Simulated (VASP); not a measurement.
Output of a VASP run:

File OSZICAR:
```
...
DAV:   2     0.158056778781E+03   -0.10393E+05   -0.10128E+05 12460   0.600E+02
DAV:   3    -0.659720850953E+03   -0.81778E+03   -0.75516E+03 13938   0.157E+02
DAV:   4    -0.714363357055E+03   -0.54643E+02   -0.52561E+02 15064   0.316E+01
DAV:   5    -0.716679231475E+03   -0.23159E+01   -0.22954E+01 15136   0.591E+00    0.144E+02
RMM:   6    -0.689579264767E+03    0.27100E+02   -0.37428E+01 12470   0.114E+01    0.584E+01
RMM:   7    -0.682816368178E+03    0.67629E+01   -0.31545E+01 12617   0.958E+00    0.541E+00
RMM:   8    -0.682943702982E+03   -0.12733E+00   -0.35201E+00 14925   0.238E+00    0.241E+00
RMM:   9    -0.682933494241E+03    0.10209E-01   -0.68668E-01 15469   0.108E+00    0.531E-01
RMM:  10    -0.682945227070E+03   -0.11733E-01   -0.13171E-01 16444   0.467E-01    0.233E-01
RMM:  11    -0.682946554867E+03   -0.13278E-02   -0.18448E-02 16843   0.204E-01    0.121E-01
RMM:  12    -0.682946485158E+03    0.69709E-04   -0.34365E-03 15982   0.918E-02    0.472E-02
RMM:  13    -0.682946482200E+03    0.29581E-05   -0.93543E-04 16010   0.461E-02    0.220E-02
RMM:  14    -0.682946488725E+03   -0.65244E-05   -0.21365E-04 13902   0.198E-02    0.919E-03
RMM:  15    -0.682946490072E+03   -0.13476E-05   -0.64019E-05  9135   0.110E-02
   1 F= -.68294649E+03 E0= -.68295192E+03  d E =-.682946E+03
       N       E                     dE             d eps       ncg     rms          rms(c)
DAV:   1    -0.682934817364E+03    0.11671E-01   -0.84739E-01 14424   0.382E+00    0.272E-01
RMM:   2    -0.682948208875E+03   -0.13392E-01   -0.15129E-01 14681   0.794E-01    0.108E-01
RMM:   3    -0.682950160685E+03   -0.19518E-02   -0.17168E-02 14021   0.245E-01    0.953E-02
RMM:   4    -0.682950504752E+03   -0.34407E-03   -0.42476E-03 16045   0.900E-02    0.734E-02
RMM:   5    -0.682950500427E+03    0.43248E-05   -0.90173E-04 13514   0.511E-02    0.237E-02
RMM:   6    -0.682950504015E+03   -0.35886E-05   -0.23613E-04 15286   0.232E-02    0.127E-02
RMM:   7    -0.682950506764E+03   -0.27487E-05   -0.56952E-05 10960   0.113E-02
   2 F= -.68295051E+03 E0= -.68295562E+03  d E =-.401669E-02
       N       E                     dE             d eps       ncg     rms          rms(c)
DAV:   1    -0.682945802278E+03    0.47017E-02   -0.29565E-01 14104   0.226E+00    0.160E-01
RMM:   2    -0.682950357726E+03   -0.45554E-02   -0.51188E-02 14686   0.464E-01    0.649E-02
RMM:   3    -0.682951023460E+03   -0.66573E-03   -0.58875E-03 14017   0.143E-01    0.564E-02
RMM:   4    -0.682951142506E+03   -0.11905E-03   -0.14738E-03 15691   0.526E-02    0.425E-02
RMM:   5    -0.682951142751E+03   -0.24469E-06   -0.30378E-04 13194   0.296E-02    0.146E-02
RMM:   6    -0.682951143461E+03   -0.70971E-06   -0.81423E-05 12720   0.137E-02
   3 F= -.68295114E+03 E0= -.68295606E+03  d E =-.465339E-02
       N       E                     dE             d eps       ncg     rms          rms(c)
DAV:   1    -0.682945531583E+03    0.56112E-02   -0.38381E-01 13696   0.257E+00    0.175E-01
RMM:   2    -0.682951353199E+03   -0.58216E-02   -0.65963E-02 14681   0.528E-01    0.623E-02
RMM:   3    -0.682952204069E+03   -0.85087E-03   -0.74236E-03 13953   0.163E-01    0.565E-02
RMM:   4    -0.682952359413E+03   -0.15534E-03   -0.18459E-03 15680   0.595E-02    0.400E-02
RMM:   5    -0.682952363032E+03   -0.36188E-05   -0.29817E-04 13608   0.299E-02    0.116E-02
RMM:   6    -0.682952368362E+03   -0.53298E-05   -0.87445E-05 13615   0.141E-02
   4 F= -.68295237E+03 E0= -.68295741E+03  d E =-.122490E-02
```

File OUTCAR:
```
------------------------ aborting loop because EDIFF is reached ----------------------------------------
  FORCE on cell =-STRESS in cart. coord.  units (eV):
  Direction    XX          YY          ZZ          XY          YZ          ZX
  --------------------------------------------------------------------------------------
  Total      -12.5965651    -12.5787023    -12.6026392      0.0065157     -0.0044667     -0.0084045
  in kB      -23.0876180    -23.0548782    -23.0987509      0.0119423     -0.0081867     -0.0154042
  external PRESSURE =     -23.0804157 kB  Pullay stress =       0.0000000 kB
  volume of cell :      874.15
      direct lattice vectors                 reciprocal lattice vectors
     9.561540373  0.000000000  0.000000000     0.104585659  0.000000000  0.000000000
     0.000000000  9.561540373  0.000000000     0.000000000  0.104585659  0.000000000
     0.000000000  0.000000000  9.561540373     0.000000000  0.000000000  0.104585659
 POSITION                                       TOTAL-FORCE (eV/Angst)
 -----------------------------------------------------------------------------------
      0.00115      9.56014      9.55992         0.009475      0.003941     -0.011528
      3.19130      9.55874      9.55866         0.005569      0.009599     -0.003055
      6.37337      9.56042      9.55816         0.006393      0.003025      0.000309
      0.00344      3.18920      9.55921        -0.000477     -0.009738     -0.003619
      0.00168      9.56041      3.18750         0.007569     -0.000013     -0.004577
      1.60099      1.59524      1.59582        -0.005009      0.005723     -0.008519
      3.19140      3.18505      9.55815        -0.007920      0.004782      0.001896
      3.18993      9.55882      3.18461        -0.001834      0.010105     -0.003946
      4.78414      1.59749      1.59608        -0.005740     -0.001567     -0.001419
      6.37750      3.18690      9.55794        -0.002638     -0.004388      0.000001
      6.37544      9.56099      3.18424         0.012024     -0.005105     -0.003528
      7.96669      1.59717      1.59594         0.001719     -0.006391     -0.013048
      0.00224      6.37039      9.55828        -0.000935      0.001954     -0.000923
      0.00450      3.18669      3.18537        -0.011518     -0.003875     -0.007105
      1.60298      4.77844      1.59632        -0.005274      0.005317     -0.004390
      3.18989      6.37124      9.55723        -0.001185      0.010002      0.007870
      0.00095      0.00001      6.36939         0.007143     -0.004695     -0.003037
      1.60248      1.59795      4.77887        -0.009081     -0.003730     -0.006930
      3.20610      3.19900      3.19916        -0.008922      0.014721     -0.003923
      4.78442      4.77844      1.61657        -0.011247      0.010644      0.015299
      6.37579      6.37279      9.55693         0.008239      0.001032      0.003170
      3.18861      9.56038      6.37062         0.006302     -0.000926      0.006173
      4.78367      1.61941      4.77777        -0.003688      0.009235      0.000626
      6.36345      3.20124      3.19857        -0.008191      0.002142      0.005338
      7.96585      4.77974      1.59561        -0.005896     -0.001413      0.003881
      6.37496      9.56152      6.37029         0.013299     -0.004788      0.004677
      7.96537      1.59963      4.77839        -0.005468     -0.006649     -0.004624
      0.00273      6.37248      3.18443         0.002088      0.002751     -0.003179
      1.59961      7.96120      1.59523        -0.001394      0.009405     -0.009410
      0.00347      3.18756      6.37142        -0.005508     -0.007015     -0.001483
      1.62412      4.77912      4.77761         0.000048      0.006981      0.003348
      3.20455      6.35718      3.19799         0.001155      0.006345      0.010194
      4.78231      7.96007      1.59495         0.007323      0.002534      0.005368
      1.60002      1.59590      7.96229        -0.003436      0.004530     -0.009245
      3.20500      3.20055      6.35659        -0.006224      0.004270      0.004570
      6.36264      6.35936      3.19711        -0.010289     -0.009526      0.013010
      7.96550      7.96237      1.59459         0.003712      0.005257     -0.003917
      4.78320      1.59830      7.95913        -0.002117     -0.004430      0.002409
      6.36224      3.20182      6.35628         0.001570     -0.004354     -0.000323
      7.94360      4.78113      4.77744        -0.007858     -0.011856     -0.000072
      7.96627      1.59830      7.96168         0.001096     -0.015564     -0.007304
      0.00168      6.37379      6.37006         0.004142     -0.002972      0.006907
      1.60049      7.96129      4.77793         0.003112     -0.001965     -0.002079
      1.60163      4.77963      7.95957         0.000867     -0.003091     -0.003413
      3.20316      6.35905      6.35647         0.007034     -0.004088     -0.004407
      4.78220      7.94007      4.77676         0.001666     -0.010610      0.004638
      4.78377      4.77988      7.93634        -0.010396      0.000123      0.004422
      6.36144      6.35923      6.35507        -0.004104      0.002593      0.006407
      7.96358      7.96218      4.77732         0.004604     -0.002204      0.000789
      7.96486      4.78078      7.95819         0.004200     -0.003716      0.011170
      1.59790      7.96252      7.96117         0.010809      0.004738      0.000855
      4.78168      7.96183      7.95823         0.005413     -0.004408      0.006721
      7.96464      7.96381      7.96066         0.009781     -0.002673     -0.001043
 -----------------------------------------------------------------------------------
    total drift:                                0.073777     -0.034270     -0.101088
  FREE ENERGIE OF THE ION-ELECTRON SYSTEM (eV)
...
```
(Selected blocks of OUTCAR.)

### POSCAR
```
W53
1
    9.5615403733    -0.0000000000    -0.0000000000
    0.0000000000     9.5615403733     0.0000000000
    0.0000000000     0.0000000000     9.5615403733
W
53
Direct
  0.0000032175   0.9999934895   0.9997874477
  0.3335325559   0.9997206283   0.9996982857
  0.6665251183   0.9997273207   0.9998002792
  0.0004205291   0.3335149795   0.9999339926
  0.0000038634   0.9999672730   0.3336213324
  0.1669734218   0.1669291712   0.1669605549
  0.3338220606   0.3328466909   0.9996174100
  0.3332402688   0.9997473201   0.3330305462
  0.5004870294   0.1665096416   0.1668998260
  0.6670612135   0.3332780064   0.9993416054
  0.6669740362   0.9997979716   0.3331165654
  0.8331893833   0.1669520232   0.1668989844
  0.0003383869   0.6662101577   0.9999631003
  0.0006649969   0.3332148132   0.3333439897
  0.1678523882   0.4994500482   0.1666749526
  0.3335202846   0.6662724251   0.9996144062
  0.9999659446   0.9999397969   0.6665207719
  0.1673812518   0.1666104823   0.5000831294
  0.3357340165   0.3342660383   0.3344344264
  0.5006135718   0.4994100158   0.1689424758
  0.6668657436   0.6664499896   0.9988624545
  0.3332833343   0.9997470381   0.6666743903
  0.5005608042   0.1694885914   0.4998952169
  0.6658352076   0.3347224137   0.3345782690
  0.8332583068   0.4999452284   0.1672664746
  0.6667685377   0.0002471156   0.6666732515
  0.8331791496   0.1676285241   0.5001402159
  0.0008500846   0.6666071351   0.3331517609
  0.1670575874   0.8327317804   0.1666449232
  0.0006709447   0.3335943317   0.6665302488
  0.1704462743   0.4995701819   0.4995431417
  0.3356085956   0.6646159797   0.3343903707
  0.5001052915   0.8323349958   0.1664966011
  0.1670322512   0.1671392702   0.8329018117
  0.3355747270   0.3345071074   0.6648914956
  0.6653725912   0.6651226713   0.3337946654
  0.8331009719   0.8328750045   0.1666212452
  0.5003417603   0.1670259725   0.8325407433
  0.6660116373   0.3354484848   0.6646459386
  0.8309538812   0.5004866762   0.4996277337
  0.8331944770   0.1671103089   0.8326680295
  0.9999550649   0.6666871699   0.6664654932
  0.1671342612   0.8322762438   0.4997401238
  0.1677344373   0.4996000903   0.8322152963
  0.3345090773   0.6650760350   0.6644871515
  0.4995553092   0.8305599745   0.4992784432
  0.5002187617   0.4999508109   0.8295680642
  0.6643619432   0.6657520242   0.6637103781
  0.8326449168   0.8332228782   0.4997320683
  0.8332257839   0.5004998030   0.8325692921
  0.1669846813   0.8328044658   0.8330890852
  0.4997225962   0.8326143556   0.8322831631
  0.8328284689   0.8329890540   0.8325053768
```

Write an INCAR and KPOINTS that could have produced this output.

Several could match; the one computed here: the input of the run itself, PBE GGA, plane waves, VASP's PBE PAW potentials (set 64).

### INCAR
```
# general
SYSTEM  = W53
PREC    = Normal
ENCUT   = 400
LREAL   = Auto
LASPH   = .True.   # aspherical one-centre terms
ISYM    = 0

# electronic loop
EDIFF   = 1E-5
NELM    = 100
NELMIN  = 4
ALGO    = Fast
LMAXMIX = 6

# smearing
ISMEAR  = 1
SIGMA   = 0.1   # width (eV)

# functional
GGA     = PE   # PBE

# ions
IBRION  = 2   # conjugate gradients
NSW     = 120   # most ionic steps
ISIF    = 2   # forces and stress, cell fixed
EDIFFG  = -0.03

# output
LWAVE   = .False.
LCHARG  = .False.
```

**KPOINTS**
```
K-points
0
Gamma
3 3 3
0 0 0
```

POTCAR, in this order: W_sv (PBE.64 set). Program: vasp_std.

The cell is a supercell with a defect, built from W (bcc): vac_W. The run is not spin-polarised, so no state with unpaired spins was tried.
